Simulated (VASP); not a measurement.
All values below come from PBE GGA, VASP's PBE PAW potentials (set 64) (plane waves; VASP 6.6.1).

VASP input:

**KPOINTS**
```
Automatic mesh
0
Gamma
3 3 3
0 0 0
```

**POSCAR**
```
Ga8AsP7
1.0
  0.0000000000   5.5271733758   5.5271733758
  5.5271733758   0.0000000000   5.5271733758
  5.5271733758   5.5271733758   0.0000000000
Ga P As
8 7 1
Direct
  0.0000782341   0.9997652978   0.0000782341
  0.0071691958   0.9976102681   0.4976102681
  0.0000782341   0.5000782341   0.0000782341
  0.0000782341   0.5000782341   0.4997652978
  0.4976102681   0.9976102681   0.0071691958
  0.4976102681   0.9976102681   0.4976102681
  0.4997652978   0.5000782341   0.0000782341
  0.4976102681   0.5071691958   0.4976102681
  0.1250494205   0.1249505795   0.1250494205
  0.1250494205   0.1249505795   0.6249505795
  0.1250000000   0.6250000000   0.1250000000
  0.1250494205   0.6250494205   0.6249505795
  0.6249505795   0.1249505795   0.1250494205
  0.6249505795   0.6250494205   0.1250494205
  0.6249505795   0.6250494205   0.6249505795
  0.6250000000   0.1250000000   0.6250000000
```

INCAR:
```
LREAL  =  Auto   ! projection in real space or not
NSW  =  60
LASPH  =  .TRUE.
SIGMA  =  0.05
ISMEAR  =  0   ! Gaussian
IBRION  =  2   ! conjugate gradients
GGA  =  PE   ! PBE
LMAXMIX  =  4   ! l cut-off of mixed one-centre charges
LCHARG  =  .FALSE.
LWAVE  =  .FALSE.
NELM  =  100   ! most electronic steps
PREC  =  Accurate
ENCUT  =  400   ! plane-wave cut-off (eV)
ALGO  =  Normal   ! blocked Davidson
SYSTEM  =  Ga8AsP7
EDIFFG  =  -0.02
EDIFF  =  1E-6
ISIF  =  3
```

POTCAR, in this order: Ga_d P As (PBE.64 set). Program: vasp_std.

The resulting files:

File OUTCAR:
```
 ion  position               nearest neighbor table
   1  0.000  1.000  0.000-  11 2.39   9 2.39  10 2.39  13 2.39
   2  0.007  0.998  0.498-  10 2.38   9 2.38  12 2.38  16 2.44
   3  0.000  0.500  0.000-  11 2.39   9 2.39  12 2.39  14 2.39
   4  0.000  0.500  0.500-  11 2.39  12 2.39  10 2.39  15 2.39
   5  0.498  0.998  0.007-  13 2.38   9 2.38  14 2.38  16 2.44
   6  0.498  0.998  0.498-  10 2.38  13 2.38  15 2.38  16 2.44
   7  0.500  0.500  0.000-  11 2.39  14 2.39  13 2.39  15 2.39
   8  0.498  0.507  0.498-  15 2.38  14 2.38  12 2.38  16 2.44
   9  0.125  0.125  0.125-   2 2.38   5 2.38   1 2.39   3 2.39
  10  0.125  0.125  0.625-   2 2.38   6 2.38   4 2.39   1 2.39
  11  0.125  0.625  0.125-   3 2.39   1 2.39   4 2.39   7 2.39
  12  0.125  0.625  0.625-   2 2.38   8 2.38   4 2.39   3 2.39
  13  0.625  0.125  0.125-   5 2.38   6 2.38   1 2.39   7 2.39
  14  0.625  0.625  0.125-   5 2.38   8 2.38   7 2.39   3 2.39
  15  0.625  0.625  0.625-   8 2.38   6 2.38   7 2.39   4 2.39
  16  0.625  0.125  0.625-   6 2.44   5 2.44   2 2.44   8 2.44
  LATTYP: Found a face centered cubic cell.
 ALAT       =    11.0543467516
 Subroutine PRICEL returns:
 Original cell was already a primitive cell.
 Subroutine GETGRP returns: Found 24 space group operations
The static configuration has the point symmetry C_3v.
 The point group associated with its full space group is T_d .
The dynamic configuration has the point symmetry C_3v.
 Subroutine INISYM returns: Found 24 space group operations
 Subroutine IBZKPT returns following result:
 Found      4 irreducible k-points:

 Following reciprocal coordinates:
            Coordinates               Weight
  0.000000  0.000000  0.000000      1.000000
  0.333333  0.000000  0.000000      8.000000
  0.333333  0.333333  0.000000      6.000000
 -0.333333  0.333333  0.000000     12.000000
   k-points           NKPTS =      4   k-points in BZ     NKDIM =      4   number of bands    NBANDS=     86
   number of dos      NEDOS =    301   number of ions     NIONS =     16
   total plane-waves  NPLWV = 157464
   dimension x,y,z NGX =    54 NGY =   54 NGZ =   54
   dimension x,y,z NGXF=   108 NGYF=  108 NGZF=  108
...
```

**OSZICAR**
```
       N       E                     dE             d eps       ncg     rms          rms(c)
DAV:   1     0.139858415496E+04    0.13986E+04   -0.53594E+04   746   0.210E+03
DAV:   2     0.229536499763E+03   -0.11690E+04   -0.11245E+04   712   0.618E+02
DAV:   3    -0.510725346394E+02   -0.28061E+03   -0.26491E+03   880   0.198E+02
DAV:   4    -0.724966242703E+02   -0.21424E+02   -0.21073E+02   784   0.553E+01
DAV:   5    -0.739560763509E+02   -0.14595E+01   -0.14548E+01  1032   0.154E+01    0.113E+01
DAV:   6    -0.721073268616E+02    0.18487E+01   -0.42192E+00   980   0.150E+01    0.699E+00
DAV:   7    -0.719514705710E+02    0.15586E+00   -0.17544E+00   832   0.458E+00    0.282E+00
DAV:   8    -0.719547051758E+02   -0.32346E-02   -0.29321E-01   848   0.840E+00    0.403E-01
DAV:   9    -0.719587035237E+02   -0.39983E-02   -0.60890E-02   832   0.260E+00    0.179E-01
DAV:  10    -0.719593748582E+02   -0.67133E-03   -0.15779E-02   944   0.101E+00    0.979E-02
DAV:  11    -0.719602237525E+02   -0.84889E-03   -0.41662E-03   864   0.321E-01    0.482E-02
DAV:  12    -0.719604724713E+02   -0.24872E-03   -0.37911E-04  1016   0.209E-01    0.279E-02
DAV:  13    -0.719604858689E+02   -0.13398E-04   -0.10064E-04   816   0.538E-02    0.123E-02
DAV:  14    -0.719604994686E+02   -0.13600E-04   -0.35051E-05   816   0.311E-02    0.369E-03
DAV:  15    -0.719604991852E+02    0.28345E-06   -0.50592E-06   696   0.253E-02
   1 F= -.71960499E+02 E0= -.71960499E+02  d E =-.719605E+02
       N       E                     dE             d eps       ncg     rms          rms(c)
DAV:   1    -0.719728997206E+02   -0.12400E-01   -0.19752E-01   920   0.378E+00    0.664E-01
DAV:   2    -0.719637810452E+02    0.91187E-02   -0.29946E-02   900   0.155E+00    0.311E-01
DAV:   3    -0.719611848122E+02    0.25962E-02   -0.52378E-03   932   0.576E-01    0.573E-02
DAV:   4    -0.719610076796E+02    0.17713E-03   -0.12780E-03   834   0.296E-01    0.366E-02
DAV:   5    -0.719610099763E+02   -0.22967E-05   -0.19915E-04   912   0.117E-01    0.370E-02
DAV:   6    -0.719610114686E+02   -0.14923E-05   -0.24668E-05   868   0.281E-02    0.364E-02
DAV:   7    -0.719610045676E+02    0.69011E-05   -0.65952E-06   852   0.333E-02    0.958E-03
DAV:   8    -0.719609973991E+02    0.71685E-05   -0.62474E-06   714   0.173E-02    0.182E-02
DAV:   9    -0.719609967451E+02    0.65394E-06   -0.12082E-06   398   0.105E-02
   2 F= -.71960997E+02 E0= -.71960997E+02  d E =-.497560E-03
```

**OUTCAR**
```
------------------------ aborting loop because EDIFF is reached ----------------------------------------
  FORCE on cell =-STRESS in cart. coord.  units (eV):
  Direction    XX          YY          ZZ          XY          YZ          ZX
  --------------------------------------------------------------------------------------
  Total       -0.2625295     -0.2625295     -0.2625295     -0.0000000      0.0000000      0.0000000
  in kB       -1.2414156     -1.2414156     -1.2414156     -0.0000000      0.0000000      0.0000000
  external PRESSURE =      -1.2414156 kB  Pullay stress =       0.0000000 kB
  volume of cell :      338.82
      direct lattice vectors                 reciprocal lattice vectors
     0.000000000  5.533252784  5.533252784    -0.090362761  0.090362761  0.090362761
     5.533252784 -0.000000000  5.533252784     0.090362761 -0.090362761  0.090362761
     5.533252784  5.533252784  0.000000000     0.090362761  0.090362761 -0.090362761
 POSITION                                       TOTAL-FORCE (eV/Angst)
 -----------------------------------------------------------------------------------
      5.53181      0.00144      5.53181        -0.003971      0.003971     -0.003971
      8.27323      2.79328      5.55990        -0.001276      0.001276      0.001276
      2.76807      0.00144      2.76807         0.003971      0.003971      0.003971
      5.53181      2.76518      2.76807        -0.003971     -0.003971      0.003971
      5.55990      2.79328      8.27323         0.001276      0.001276     -0.001276
      8.27323      5.50660      8.27323        -0.001276     -0.001276     -0.001276
      2.76807      2.76518      5.53181         0.003971     -0.003971     -0.003971
      5.55990      5.50660      5.55990         0.001276     -0.001276      0.001276
      1.38331      1.38308      1.38331        -0.000000     -0.002802     -0.000000
      4.15018      4.14994      1.38331         0.002802     -0.000000     -0.000000
      4.14994      1.38331      4.14994        -0.000000     -0.000000     -0.000000
      6.91657      4.14994      4.14970        -0.000000     -0.000000     -0.002802
      1.38331      4.14994      4.15018        -0.000000     -0.000000      0.002802
      4.14970      4.14994      6.91657        -0.002802     -0.000000     -0.000000
      6.91657      6.91680      6.91657        -0.000000      0.002802     -0.000000
      4.14994      6.91657      4.14994        -0.000000     -0.000000     -0.000000
 -----------------------------------------------------------------------------------
    total drift:                                0.000037      0.000037      0.000036
  FREE ENERGIE OF THE ION-ELECTRON SYSTEM (eV)
  ---------------------------------------------------
  free  energy   TOTEN  =       -71.9609967451 eV

  energy  without entropy=      -71.9609967451  energy(sigma->0) =      -71.96099675

 reached required accuracy - stopping structural energy minimisation
```
(Selected blocks of OUTCAR.)

CONTCAR:
```
Ga8AsP7
   1.00000000000000
     0.0000000000000000    5.5332527844301840    5.5332527844301840
     5.5332527844301840   -0.0000000000000000    5.5332527844301840
     5.5332527844301840    5.5332527844301840    0.0000000000000000
  Ga              P               As
     8     7     1
Direct
     0.0001304960687229    0.9996085118938401    0.0001304960687229
     0.0072247869472457    0.9975917377175830    0.4975917377175830
     0.0001304960687229    0.5001304960687230    0.0001304960687229
     0.0001304960687229    0.5001304960687230    0.4996085118938401
     0.4975917377175830    0.9975917377175830    0.0072247869472457
     0.4975917377175830    0.9975917377175830    0.4975917377175830
     0.4996085118938401    0.5001304960687230    0.0001304960687229
     0.4975917377175830    0.5072247869472457    0.4975917377175830
     0.1249784969267805    0.1250215030732195    0.1249784969267805
     0.1249784969267805    0.1250215030732195    0.6250215030732196
     0.1250000000000000    0.6250000000000000    0.1250000000000000
     0.1249784969267805    0.6249784969267804    0.6250215030732196
     0.6250215030732196    0.1250215030732195    0.1249784969267805
     0.6250215030732196    0.6249784969267804    0.1249784969267805
     0.6250215030732196    0.6249784969267804    0.6250215030732196
     0.6250000000000000    0.1250000000000000    0.6250000000000000
```
